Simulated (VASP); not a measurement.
OSZICAR of a VASP run on C$_{36}$Si$_{35}$:

OSZICAR:
```
       N       E                     dE             d eps       ncg     rms          rms(c)
DAV:   1    -0.623135428284E+03   -0.62314E+03   -0.11990E+01   354   0.792E+00    0.158E+01
DAV:   2    -0.623173777987E+03   -0.38350E-01   -0.45164E-01   387   0.179E+00    0.110E+01
DAV:   3    -0.623162043405E+03    0.11735E-01   -0.28415E-01   402   0.110E+00    0.683E+00
DAV:   4    -0.623158607658E+03    0.34357E-02   -0.30854E-02   393   0.418E-01    0.401E+00
DAV:   5    -0.623153828601E+03    0.47791E-02   -0.27378E-02   411   0.322E-01    0.229E+00
DAV:   6    -0.623154123801E+03   -0.29520E-03   -0.70987E-03   387   0.170E-01    0.131E+00
DAV:   7    -0.623153321826E+03    0.80198E-03   -0.25648E-03   456   0.106E-01    0.755E-01
DAV:   8    -0.623153546187E+03   -0.22436E-03   -0.13846E-03   396   0.540E-02    0.418E-01
DAV:   9    -0.623153408968E+03    0.13722E-03   -0.27493E-04   423   0.460E-02    0.243E-01
DAV:  10    -0.623153444363E+03   -0.35395E-04   -0.34931E-04   405   0.286E-02    0.131E-01
DAV:  11    -0.623153435328E+03    0.90348E-05   -0.32933E-05   360   0.168E-02
   1 F= -.62315344E+03 E0= -.62315344E+03  d E =-.663447E-17
```

**Question.** Which electronic solver shows in the log?

**Answer.** It is blocked Davidson (ALGO = Normal, or the opening steps of other solvers). The INCAR had ALGO = Normal.

**Question.** Can the final energy be trusted as converged?

**Answer.** Self-consistency was reached. It stopped with EDIFF = 1E-5, NELM = 50 (HSE06 screened hybrid, plane waves, VASP's PBE PAW potentials (set 64)).  The cell is charged, with a uniform compensating background. The supercell is sampled at Γ alone, which is coarse: total energies, pressure and levels can be off, energies of defects by several tenths of an eV.

The cell is a supercell with a defect, built from SiC (4h): vac_Si, charge +2. The cell's shape comes from a PBE relaxation. The run is not spin-polarised, so no state with unpaired spins was tried.
